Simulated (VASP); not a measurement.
OSZICAR of a VASP run on SnS₂:

File OSZICAR:
```
       N       E                     dE             d eps       ncg     rms          rms(c)
DAV:   1    -0.820423718329E+01   -0.82042E+01   -0.15404E+01   753   0.433E-01    0.456E+00
DAV:   2    -0.754253083318E+01    0.66171E+00   -0.26701E+02   685   0.135E+01    0.232E+00
DAV:   3    -0.720294602969E+01    0.33958E+00   -0.30176E-01   910   0.331E+00    0.113E+00
DAV:   4    -0.702275817374E+01    0.18019E+00   -0.19852E-01   795   0.181E+00    0.625E-01
DAV:   5    -0.694332590469E+01    0.79432E-01   -0.20798E-02   875   0.817E-01    0.490E-01
DAV:   6    -0.685878076982E+01    0.84545E-01   -0.15258E-02   828   0.459E-01    0.332E-01
DAV:   7    -0.679678310425E+01    0.61998E-01   -0.51166E-03   869   0.282E-01    0.267E-01
DAV:   8    -0.677552493128E+01    0.21258E-01   -0.81686E-04   862   0.114E-01    0.247E-01
DAV:   9    -0.675259579681E+01    0.22929E-01   -0.86076E-04   861   0.973E-02    0.223E-01
DAV:  10    -0.672618522632E+01    0.26411E-01   -0.13219E-03   795   0.114E-01    0.195E-01
DAV:  11    -0.671438483712E+01    0.11800E-01   -0.36189E-04   871   0.618E-02    0.180E-01
DAV:  12    -0.669780100681E+01    0.16584E-01   -0.75901E-04   843   0.841E-02    0.158E-01
DAV:  13    -0.668404630705E+01    0.13755E-01   -0.77664E-04   870   0.847E-02    0.136E-01
DAV:  14    -0.667822833105E+01    0.58180E-02   -0.20637E-04   900   0.523E-02    0.125E-01
DAV:  15    -0.666535959124E+01    0.12869E-01   -0.14237E-03   895   0.120E-01    0.958E-02
DAV:  16    -0.665899186344E+01    0.63677E-02   -0.68132E-04   673   0.931E-02    0.751E-02
DAV:  17    -0.665704563134E+01    0.19462E-02   -0.15705E-04   689   0.634E-02    0.672E-02
DAV:  18    -0.665315728055E+01    0.38884E-02   -0.11297E-03   893   0.105E-01    0.408E-02
DAV:  19    -0.665255791755E+01    0.59936E-03   -0.91021E-04   902   0.103E-01    0.206E-02
DAV:  20    -0.665295539451E+01   -0.39748E-03   -0.12648E-04   667   0.646E-02    0.877E-03
DAV:  21    -0.665343458788E+01   -0.47919E-03   -0.98920E-05   936   0.591E-02    0.388E-03
DAV:  22    -0.665364871639E+01   -0.21413E-03   -0.68389E-05   957   0.501E-02    0.242E-03
DAV:  23    -0.665366905408E+01   -0.20338E-04   -0.13189E-05   591   0.311E-02    0.297E-03
DAV:  24    -0.665366655718E+01    0.24969E-05   -0.10248E-05   533   0.238E-02    0.375E-03
DAV:  25    -0.665362562248E+01    0.40935E-04   -0.20723E-05   700   0.337E-02    0.180E-03
DAV:  26    -0.665356779132E+01    0.57831E-04   -0.10376E-05   778   0.257E-02    0.790E-04
DAV:  27    -0.665355536955E+01    0.12422E-04   -0.46997E-05   654   0.514E-02    0.738E-04
DAV:  28    -0.665353261723E+01    0.22752E-04   -0.57320E-05   592   0.536E-02    0.706E-04
DAV:  29    -0.665350881636E+01    0.23801E-04   -0.10312E-05   607   0.269E-02    0.679E-04
DAV:  30    -0.665350537161E+01    0.34448E-05   -0.21704E-05   564   0.364E-02    0.606E-04
DAV:  31    -0.665348562078E+01    0.19751E-04   -0.17525E-05   593   0.321E-02    0.450E-04
DAV:  32    -0.665348412299E+01    0.14978E-05   -0.90204E-06   535   0.244E-02    0.423E-04
DAV:  33    -0.665347480426E+01    0.93187E-05   -0.13320E-05   686   0.362E-02    0.342E-04
DAV:  34    -0.665343736418E+01    0.37440E-04   -0.12320E-05   641   0.273E-02    0.290E-04
DAV:  35    -0.665339915785E+01    0.38206E-04   -0.10933E-05   585   0.263E-02    0.348E-04
DAV:  36    -0.665339972008E+01   -0.56223E-06   -0.10836E-04   678   0.717E-02    0.355E-04
DAV:  37    -0.665338828313E+01    0.11437E-04   -0.12727E-04   651   0.852E-02    0.333E-04
DAV:  38    -0.665337823199E+01    0.10051E-04   -0.15131E-05   533   0.293E-02    0.251E-04
DAV:  39    -0.665338500455E+01   -0.67726E-05   -0.20608E-05   580   0.368E-02    0.200E-04
DAV:  40    -0.665338213824E+01    0.28663E-05   -0.19968E-05   560   0.365E-02    0.220E-04
DAV:  41    -0.665336885009E+01    0.13288E-04   -0.13472E-05   560   0.324E-02    0.272E-04
DAV:  42    -0.665336612642E+01    0.27237E-05   -0.15878E-05   532   0.330E-02    0.342E-04
DAV:  43    -0.665355343954E+01   -0.18731E-03   -0.12624E-05   530   0.273E-02    0.141E-02
DAV:  44    -0.665353585066E+01    0.17589E-04   -0.18243E-01   678   0.738E-02    0.325E-04
DAV:  45    -0.665342367978E+01    0.11217E-03   -0.18867E-05   654   0.368E-02    0.296E-04
DAV:  46    -0.665343989041E+01   -0.16211E-04   -0.21525E-05   529   0.286E-02    0.166E-04
DAV:  47    -0.665343252280E+01    0.73676E-05   -0.65038E-06   535   0.197E-02    0.214E-04
DAV:  48    -0.665342667627E+01    0.58465E-05   -0.83821E-06   538   0.218E-02    0.242E-04
DAV:  49    -0.665342815532E+01   -0.14790E-05   -0.90940E-06   522   0.217E-02    0.297E-04
DAV:  50    -0.665342692680E+01    0.12285E-05   -0.75292E-06   539   0.277E-02    0.207E-04
DAV:  51    -0.665343172258E+01   -0.47958E-05   -0.52760E-06   521   0.202E-02    0.182E-04
DAV:  52    -0.665342459845E+01    0.71241E-05   -0.64593E-06   656   0.263E-02    0.164E-04
DAV:  53    -0.665343054378E+01   -0.59453E-05   -0.11046E-05   544   0.258E-02    0.173E-04
DAV:  54    -0.665343003057E+01    0.51321E-06   -0.65179E-06   546   0.193E-02
   1 F= -.66534300E+01 E0= -.66534300E+01  d E =-.746632E-11
```

Problem. Which electronic solver shows in the log?

Solution. It is blocked Davidson (ALGO = Normal, or the opening steps of other solvers). The INCAR had ALGO = Normal.

Problem. Can the final energy be trusted as converged?

Solution. The calculation finished and met its thresholds. It stopped with EDIFF = 1E-6, NELM = 100 (optB88-vdW, plane waves, VASP's PBE PAW potentials (set 64)).

The cell is a sheet with vacuum, built from SnS2 (1T layered).
